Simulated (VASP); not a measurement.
VASP ran on this input.

### POSCAR
```
Mg2Sn
1
    0.0000000000     3.3800000000     3.3800000000
    3.3800000000     0.0000000000     3.3800000000
    3.3800000000     3.3800000000     0.0000000000
Mg Sn
2 1
Direct
  0.2396449704   0.2603550296   0.2751479290
  0.7500000000   0.7500000000   0.7500000000
  0.0000000000   0.0000000000   0.0000000000
```

**INCAR**
```
SYSTEM = Mg2Sn
PREC = Accurate
ENCUT = 400
EDIFF = 1E-6
NELM = 100
ALGO = Normal
LREAL = .FALSE.
LASPH = .TRUE.
ISMEAR = 0
SIGMA = 0.05
GGA = PE
LMAXMIX = 4
LWAVE = .FALSE.
LCHARG = .FALSE.
ISIF = 3
IBRION = 3
NSW = 40
EDIFFG = -0.01
POTIM = 5.0
```

**KPOINTS**
```
Automatic mesh
0
Gamma
5 5 5
0 0 0
```

POTCAR, in this order: Mg Sn_d (PBE.64 set). Program: vasp_std.

The run wrote:

### standard output
```
...
 POSCAR found :  2 types and       3 ions
 Reading from existing POTCAR
 Reading from existing POTCAR
 LDA part: xc-table for (Slater+PW92), standard interpolation
 POSCAR, INCAR and KPOINTS ok, starting setup
 WAVECAR not read
 entering main loop
       N       E                     dE             d eps       ncg     rms          rms(c)
DAV:   1     0.809291968422E+02    0.80929E+02   -0.75413E+03  1643   0.122E+03
DAV:   2    -0.142405403296E+01   -0.82353E+02   -0.80830E+02  1698   0.279E+02
DAV:   3    -0.749048084245E+01   -0.60664E+01   -0.58735E+01  2038   0.789E+01
DAV:   4    -0.763635915264E+01   -0.14588E+00   -0.14585E+00  1984   0.135E+01
DAV:   5    -0.764202617080E+01   -0.56670E-02   -0.56667E-02  2297   0.238E+00    0.330E+00
DAV:   6    -0.739251425963E+01    0.24951E+00   -0.27744E-01  1948   0.234E+00    0.186E+00
DAV:   7    -0.732830564813E+01    0.64209E-01   -0.22576E-01  1968   0.322E+00    0.490E-01
DAV:   8    -0.732973690242E+01   -0.14313E-02   -0.18139E-02  1993   0.179E+00    0.176E-01
DAV:   9    -0.732998130748E+01   -0.24441E-03   -0.20902E-03  2113   0.530E-01    0.509E-02
DAV:  10    -0.732995564862E+01    0.25659E-04   -0.23750E-04  1799   0.930E-02    0.138E-02
DAV:  11    -0.732997194250E+01   -0.16294E-04   -0.47828E-05  1871   0.686E-02    0.924E-03
DAV:  12    -0.732997262547E+01   -0.68297E-06   -0.24208E-06  1954   0.208E-02
   1 F= -.73299726E+01 E0= -.73293327E+01  d E =-.732997E+01
 bond charge predicted
       N       E                     dE             d eps       ncg     rms          rms(c)
DAV:   1    -0.178549698386E+02   -0.10525E+02   -0.26906E+03  1913   0.112E+03    0.247E+01
DAV:   2    -0.125230967862E+02    0.53319E+01   -0.22121E+02  2038   0.147E+02    0.128E+01
DAV:   3    -0.661347844935E+01    0.59096E+01   -0.15604E+01  2003   0.474E+01    0.425E+00
DAV:   4    -0.603427427172E+01    0.57920E+00   -0.17909E+00  1968   0.101E+01    0.267E+00
DAV:   5    -0.597958210738E+01    0.54692E-01   -0.12297E-01  1968   0.337E+00    0.117E+00
DAV:   6    -0.597142713822E+01    0.81550E-02   -0.20377E-02  2018   0.140E+00    0.241E-01
DAV:   7    -0.597150621105E+01   -0.79073E-04   -0.27337E-03  1948   0.452E-01    0.648E-02
DAV:   8    -0.597157232583E+01   -0.66115E-04   -0.38734E-04  1873   0.226E-01    0.223E-02
DAV:   9    -0.597159815534E+01   -0.25830E-04   -0.52084E-05  1938   0.666E-02    0.881E-03
DAV:  10    -0.597161340952E+01   -0.15254E-04   -0.24251E-05  1788   0.325E-02    0.386E-03
DAV:  11    -0.597161430382E+01   -0.89430E-06   -0.22357E-06  1918   0.135E-02
   2 F= -.59716143E+01 E0= -.59710267E+01  d E =0.135836E+01
  5.551115123125783E-017
 bond charge predicted

 -----------------------------------------------------------------------------
|                                                                             |
|     EEEEEEE  RRRRRR   RRRRRR   OOOOOOO  RRRRRR      ###     ###     ###     |
|     E        R     R  R     R  O     O  R     R     ###     ###     ###     |
|     E        R     R  R     R  O     O  R     R     ###     ###     ###     |
|     EEEEE    RRRRRR   RRRRRR   O     O  RRRRRR       #       #       #      |
|     E        R   R    R   R    O     O  R   R                               |
|     E        R    R   R    R   O     O  R    R      ###     ###     ###     |
|     EEEEEEE  R     R  R     R  OOOOOOO  R     R     ###     ###     ###     |
|                                                                             |
|     Orbital orthonormalization failed in the inversion of matrix            |
|     LAPACK: Routine ZPOTRF failed! kpoint: 1 spin: 1                        |
|                                                                             |
|     Possible solutions for this issue are:                                  |
|     - Please check whether the atoms are too close to each other.           |
|     - Decreasing POTIM might help during relaxations or MDs.                |
|     - Deleting CHGCAR or WAVECAR if incompatible with the structure.        |
|     - Try calculating without symmetrizing (ISYM = 0 or ISYM = -1).         |
|                                                                             |
|       ---->  I REFUSE TO CONTINUE WITH THIS SICK JOB ... BYE!!! <----       |
|                                                                             |
 -----------------------------------------------------------------------------
```

Q: Read input and log: which fault does this run have?
A) POTIM is too large for the ionic optimiser
B) one atom is typed twice, on or next to the same site
C) LDAUL, LDAUU and LDAUJ hold more entries than there are species
D) the lattice vectors carry noise near SYMPREC

A: A, POTIM is too large for the ionic optimiser. VASP stops with an error: Orbital orthonormalization failed in the inversion of matrix LAPACK: Routine ZPOTRF failed! kpoint: 1 spin: 1 Possible solutions for this issue are: - Please check whether the atoms are too close to each other. - Decreasing POTIM might help during relaxations or MDs. - Deleting CHGCAR or WAVECAR if incompatible with the structure. - Try calculating without symmetrizing (ISYM = 0 or ISYM = -1). ----> I REFUSE TO CONTINUE WITH THIS SICK JOB ... BYE!!! <----

To mend it, set IBRION = 2, remove POTIM.

The mended run (PBE GGA, plane waves, VASP's PBE PAW potentials (set 64)) converges, and its OSZICAR ends with
```
  13 F= -.73616279E+01 E0= -.73611466E+01  d E =-.114986E-03
```

The compound is Mg2Sn in the antifluorite structure. In the starting cell atoms are displaced from their ideal sites.
